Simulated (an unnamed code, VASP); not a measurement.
# Cross-check of HfSeS between VASP and the unnamed code

One calculation is typed for both programs; each brings its own data sets. How far apart do they land? The cell is taken from a series of runs on this material, whose earlier steps may have relaxed, scaled, displaced or heated it; both programs get it as it stands.

Calculated with the unnamed code; plane waves, with VASP 6.6.1 beside it; LDA.

### Step 1. Set-up

The cell holds 3 atoms: 1 Hf, 1 S and 1 Se. Cell: a = 3.691 Å, b = 3.637 Å, c = 30.000 Å, α = 90.0°, β = 90.0°, γ = 120.5°. Vacuum lies along c.

### Step 2. The unnamed code: zone-centre phonons, LDA, pair 1

The unnamed code runs on its PAW soft_1 files.

Second derivatives magnify differences that forces hide, and they need a tight electronic threshold.

input.yaml

```yaml
crystal:
  lattice:
    - [3.6914550694, 0.0, 0.0]
    - [-1.8457275347, 3.1342096735, 0.0]
    - [0.0, 0.0, 30.0]
  atoms:
    - { symbol: Hf, position: [-0.0003568901, -0.0007137802, 0.3348095516] }
    - { symbol: S, position: [0.3350936411, 0.6701872822, 0.380287958] }
    - { symbol: Se, position: [0.665263249, 0.330526498, 0.2815691571] }
  periodic: [true, true, false]
kpoints:
  mp_grid: { grid: [12, 12, 1] }
hamiltonian:
  xc: lda
  pseudopotentials: { kind: paw, paw: { folder: soft_1 }, xc_functional: pbe }
scf:
  occupations: { method: fixed }
output:
  eigenvalues: true
phonons:
  method: dfpt
```

Launch:

```sh
dft run input.yaml --threads 8 --pin off --max-ram 16384MiB --backend cpu --events-out ev --progress --plain --runs-dir out
```

Numbers of over 12 decimals in the logs are rounded to 6 here.

The program printed:

```text
zone centre: on kpoints.mp_grid the ground state, and the responses unless they are solved on pairs of k-points, stand on 43 of the mesh's 144 k-points, reduced under 2 symmetry operations, with k and −k counted as one. Each operation leaves every solved displacement unchanged or reverses it
Engine: dft, aarch64-unknown-linux-gnu
Pseudopotentials: kind: paw
Pseudopotential: Hf, paw, valence charge 26, recommended cutoff 420 eV (normal), soft_1/Hf.paw
Pseudopotential: S, paw, valence charge 6, recommended cutoff 420 eV (normal), soft_1/S.paw
Pseudopotential: Se, paw, valence charge 16, recommended cutoff 420 eV (normal), soft_1/Se.paw
Functional definition: SPW92
  exchange = slater_x
  correlation = pw_c
Crystal: 3 atoms, lattice volume = 347.094 Å³
Basis set: ecut = 420 eV, 6729 PW (Γ), exchange–correlation on 50×50×432 points (8 copies of the dense FFT grid, shifted against one another)
Bands: 29, of which v1, the nominal top of the filled ones, is band 24 counted from 1 (23 counted from 0)
Symmetry: 2 space group operations
k-points: 43 of 144 (time reversal used)
Non-local potential: Hf, projectors of the file, l = 0: 3, l = 1: 2, l = 2: 2, l = 3: 3
Non-local potential: S, projectors of the file, l = 0: 2, l = 1: 2, l = 2: 1
Non-local potential: Se, projectors of the file, l = 0: 2, l = 1: 2, l = 2: 3, l = 3: 1
PAW form: soft (Blöchl's): semilocal exchange-correlation on the pseudo side does not see the compensation charge
PAW frozen core: Hf, regenerated for the run's functional, and the local potential with it (the file was generated under x = pbe(κ = 0.804, μ = 0.219515), c = pbe(β = 0.066725))
PAW frozen core: S, regenerated for the run's functional, and the local potential with it (the file was generated under x = pbe(κ = 0.804, μ = 0.219515), c = pbe(β = 0.066725))
PAW frozen core: Se, regenerated for the run's functional, and the local potential with it (the file was generated under x = pbe(κ = 0.804, μ = 0.219515), c = pbe(β = 0.066725))
PAW one-centre angular grid: Hf, 590 points (default); XC on 64 Gauss nodes
PAW one-centre angular grid: S, 110 points (default); XC on 64 Gauss nodes
PAW one-centre angular grid: Se, 590 points (default); XC on 64 Gauss nodes
Initial density: superposition of atomic densities (neutral atoms: chi_scale 0, normalization atom)
Initial wavefunctions: pseudopotential atomic-orbital guess
Functional: x = slater, c = lda
SCF iter   1: F=—  HF=-21735.230494 eV  |F-HF|=—  |Δ(HF+E_count)|=         —  Δρ=2.05e-2  dr2=2.22e0  ethr=3.10e-3  ⟨swp⟩=6.8  Hψ=5860  notcnv=0  defer=121
preconditioner: auto → Resta (q_TF=auto, 1.962 Å⁻¹)  ε∞=1.8  [insulator: Δε(μ)=1.370 eV  Ē_g=11.902 eV  n_scr=18 (ndim 8)  ℏωp=10.9 eV  f_vac=0.776  ε∞_Penn≈1.8  vacuum switching on, ρ_ref=1.0e-2 e/Å³]
SCF iter   2: F=—  HF=-21734.567922 eV  |F-HF|=—  |Δ(HF+E_count)|=   6.63e-1  Δρ=7.77e-3  dr2=3.10e-1  ethr=3.10e-3  ⟨swp⟩=4.9  Hψ=3006  notcnv=0  defer=122
SCF iter   3: F=—  HF=-21734.516408 eV  |F-HF|=—  |Δ(HF+E_count)|=   5.15e-2  Δρ=4.42e-3  dr2=1.44e-1  ethr=6.45e-4  ⟨swp⟩=4.3  Hψ=2610  notcnv=0  defer=129
SCF iter   4: F=—  HF=-21734.497991 eV  |F-HF|=—  |Δ(HF+E_count)|=   1.84e-2  Δρ=2.11e-3  dr2=5.85e-2  ethr=3.01e-4  ⟨swp⟩=3.7  Hψ=2055  notcnv=0  defer=128
SCF iter   5: F=—  HF=-21734.494027 eV  |F-HF|=—  |Δ(HF+E_count)|=   3.96e-3  Δρ=1.27e-3  dr2=9.81e-3  ethr=1.22e-4  ⟨swp⟩=4.7  Hψ=2279  notcnv=0  defer=129
SCF iter   6: F=—  HF=-21734.492930 eV  |F-HF|=—  |Δ(HF+E_count)|=   1.10e-3  Δρ=4.86e-4  dr2=1.05e-3  ethr=2.04e-5  ⟨swp⟩=2.9  Hψ=1835  notcnv=0  defer=129
SCF iter   7: F=—  HF=-21734.492932 eV  |F-HF|=—  |Δ(HF+E_count)|=   1.32e-6  Δρ=9.43e-5  dr2=2.62e-5  ethr=2.18e-6  ⟨swp⟩=3.0  Hψ=2472  notcnv=0  defer=129
SCF iter   8: F=—  HF=-21734.492942 eV  |F-HF|=—  |Δ(HF+E_count)|=   1.04e-5  Δρ=5.13e-5  dr2=7.57e-6  ethr=5.45e-8  ⟨swp⟩=3.2  Hψ=2788  notcnv=0  defer=129
SCF iter   9: F=—  HF=-21734.492928 eV  |F-HF|=—  |Δ(HF+E_count)|=   1.45e-5  Δρ=1.71e-5  dr2=1.64e-6  ethr=1.58e-8  ⟨swp⟩=2.9  Hψ=2618  notcnv=0  defer=127
SCF iter  10: F=—  HF=-21734.493008 eV  |F-HF|=—  |Δ(HF+E_count)|=   8.01e-5  Δρ=6.86e-6  dr2=1.30e-7  ethr=3.42e-9  ⟨swp⟩=2.9  Hψ=2811  notcnv=0  defer=124
SCF iter  11: F=—  HF=-21734.493008 eV  |F-HF|=—  |Δ(HF+E_count)|=   7.15e-8  Δρ=1.36e-6  dr2=7.51e-9  ethr=2.71e-10  ⟨swp⟩=3.1  Hψ=2730  notcnv=0  defer=123
SCF iter  12: F=—  HF=-21734.493008 eV  |F-HF|=—  |Δ(HF+E_count)|=   6.71e-9  Δρ=4.07e-7  dr2=1.14e-9  ethr=1.56e-11  ⟨swp⟩=3.3  Hψ=2652  notcnv=0  defer=122
SCF iter  13: F=—  HF=-21734.493008 eV  |F-HF|=—  |Δ(HF+E_count)|=   1.91e-9  Δρ=1.77e-7  dr2=3.49e-10  ethr=2.38e-12  ⟨swp⟩=2.9  Hψ=2424  notcnv=0  defer=122
SCF iter  14: F=-21734.493008 eV  HF=-21734.493008 eV  |F-HF|=1.16e-10  |Δ(HF+E_count)|=  3.20e-10  Δρ=5.14e-8  dr2=1.77e-11  ethr=1.00e-12  ⟨swp⟩=24.5  Hψ=12865  notcnv=0
SCF 1 converged in 14 iterations: F = -21734.493008 eV  dr2 = 1.77e-11
  greatest PAW one-centre occupation: 1.000 electrons in one spin orbital (limit 2), on the Se atom at site 2 (counted from 0), in its partial waves of l = 2
DFPT response loops at Γ: preconditioner auto → none (the input reference at scf.mixing.eps_inf says where Resta's filter doesn't serve); β = 0.50; Broyden in place of MSR1
SCF converged after 14 iterations
Free energy (F): -21734.493008 eV
Harris-Foulkes:  -21734.493008 eV  (|F-HF|=1.16e-10)
Internal energy: -21734.493008 eV  (E = F + TS)
E sigma→0 (E₀):  -21734.493008 eV
Fermi energy:    -5.833123 eV
--- Per-component energies (eV) ---
  E_band       = -1315.784954
  E_kinetic    = 624.728521
  E_local      = -122513.365401  (includes V_loc(G=0)·N_el)
  E_nonlocal   = -240.470459
  E_hartree    = 60756.654978
  E_xc         = -437.156118
  E_vxc        = -428.233761  (∫ρ·V_xc dr)
  E_paw        = -10077.521104  (= ΣΔE_a)
  E_vpaw       = -271.753234  (= ΣTr[D̂ρ^β])
  E_aug_tail   = -0.000269  (compensation charges beyond the density's cutoff)
  E_ewald      = 50147.809199
  E_core_change = 4.827646  (= ΣΔE_core)
  E_smearing   = -0.000000  (= −TS)
  E_closure    = -0.000000  (closes the sum)
  Σ components = -21734.493008   (vs F -21734.493008, Δ=0.00e0)
--- Band table (eV; the first three rows and the last of 43) ---
  k-point 0: bands = [... 20 lower, -8.8722, -7.1874, -5.9515, -5.8331, -4.5209, -4.3599, -3.7423, -1.3353, ... 1 higher]
  k-point 1: bands = [... 20 lower, -8.9590, -7.0056, -6.4467, -6.2242, -4.3407, -4.2053, -3.5355, -1.1918, ... 1 higher]
  k-point 2: bands = [... 20 lower, -8.8673, -7.6159, -6.6986, -6.6729, -4.5268, -3.6469, -3.1816, -1.5697, ... 1 higher]
  k-point 42: bands = [... 20 lower, -9.0918, -8.5012, -8.2361, -7.4546, -3.8688, -3.2933, -2.5837, -1.1629, ... 1 higher]
--- Phonons (Γ-DFPT): 9 representative perturbations + reference, on 43 of 144 k-points (Σ response iterations 39) ---
  k mesh reduced under 2 symmetry operations, with k and −k counted as one. Each operation leaves every solved displacement unchanged or reverses it
  ASR residual: 3.803e-5 → 0.000e0 eV/Å²; symmetrization residual: 3.758e-6 eV/Å²
  ASR residual per site (eV/Å²): 1.47e-5 3.80e-5 2.02e-5
  Γ frequencies (cm⁻¹): 0.00 0.00 0.00 107.48 109.89 218.98 228.59 229.83 305.85
  non-analytic LO–TO correction: not included (Born effective charges unavailable; polar crystals: no LO–TO splitting at Γ)
```

The job ended after 79 s (8 threads of Arm Neoverse V1, shared host; peak memory 1.8 GiB).

(Part 1 of 3 ends here.)

[Lines on the potential files, build, host, timing and source positions are cut from VASP's logs without a mark.]

[Logs are printed without paths, hosts, clocks, repeated set-up lines and the standing remarks that a program may print on its own settings, such as how far it seeks lower states.]

[Hosts, paths, dates, database ids (printed as entryN), source tags and the programs' standing remarks are cut or masked in the printed files.]

[VASP runs that did not converge can be left out without a line of their own.]
